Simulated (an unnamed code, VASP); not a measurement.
## One calculation of CaHfI2, two programs

File INCAR:

```
SYSTEM = CaHfI2
  PREC = Accurate
  ENCUT = 600
  EDIFF = 1E-6
  ISMEAR = 0
  SIGMA = 0.1
  LREAL = .FALSE.
  LASPH = .TRUE.
  NELM = 100
  ALGO = Normal
  ISIF = 3
  LWAVE = .FALSE.
  LCHARG = .FALSE.
  GGA = PE
  IBRION = 2
  NSW = 100
  EDIFFG = -0.01
```

File KPOINTS:

```
Automatic mesh
0
G
  8 8 12
  0 0 0
```

File POSCAR:

```
CaHfI2
1.0
    5.7395898945      0.0000000000      0.0000000000
    0.0000000000      5.7395898945      0.0000000000
    0.0000000000      0.0000000000      3.6523727716
Ca Hf I
1 1 2
Direct
    0.5000000000      0.5000000000      0.5000000000
    0.0000000000      0.0000000000      0.0000000000
    0.5000000000      0.0000000000      0.0000000000
    0.0000000000      0.5000000000      0.0000000000
```

Input for the unnamed code:

```yaml
crystal:
  lattice:
    - [5.7395898945, 0.0, 0.0]
    - [0.0, 5.7395898945, 0.0]
    - [0.0, 0.0, 3.6523727716]
  atoms:
    - { symbol: Ca, position: [0.5, 0.5, 0.5] }
    - { symbol: Hf, position: [0.0, 0.0, 0.0] }
    - { symbol: I, position: [0.5, 0.0, 0.0] }
    - { symbol: I, position: [0.0, 0.5, 0.0] }
basis:
  ecutwfc: 420
kpoints:
  mp_grid: { grid: [8, 8, 12] }
hamiltonian:
  xc: pbe
scf:
  occupations: { method: gaussian, width: 0.1 }
output:
  forces: true
  stress: true
  eigenvalues: true
  write_density: true
  write_potential: true
  elf: true
  volumetric_format: npy
relax:
  adjacent_minimum: "off"
  f_tol: 0.01
  max_steps: 80
  cell: { stress_tol: 0.05 }
```

Alike in both runs: task relaxation of cell and atoms; functional PBE; k mesh 8 × 8 × 12; occupations gaussian, width 0.1 eV; no spin polarisation.

|  | VASP | unnamed code |
| --- | --- | --- |
| version | VASP 6.6.1 | unnamed code |
| potentials or method | VASP PAW PBE potentials, release 64 (Ca_sv, Hf_pv, I) | scalar-relativistic, plane waves, PAW |
| plane-wave cutoff (eV) | 600 | 420 |
| valence electrons in the cell | 34 | 70 |

```csv
,VASP,unnamed code,unnamed code less VASP
"gap on the k mesh at the Fermi level, each at its own relaxed structure (eV)",none,none,-
relaxed volume (Å³/atom),30.06,30.12,+0.062
relaxed cell length with the largest relative difference (Å),5.730,5.738,+0.0078
```

A gap of «none» marks a metal or a gap that the smearing closes. The two sets of potentials don't hold the same shells in valence.

The runs have no spin-orbit coupling, so splittings on Hf, I are missing.

Time and hardware:

- unnamed code: 48 s of wall time on 1 thread of an AMD EPYC 9R45 (Zen 5), started by `dft run input.yaml --threads 1 --pin off --max-ram 2048MiB --backend cpu --events-out ev --progress --plain --runs-dir out`.

Each time is that of a single run on a host shared with other jobs, which can slow it. The unnamed code's time covers its whole relaxation, of 4 steps. The unnamed code was a development build. These times show the scale of the cost.
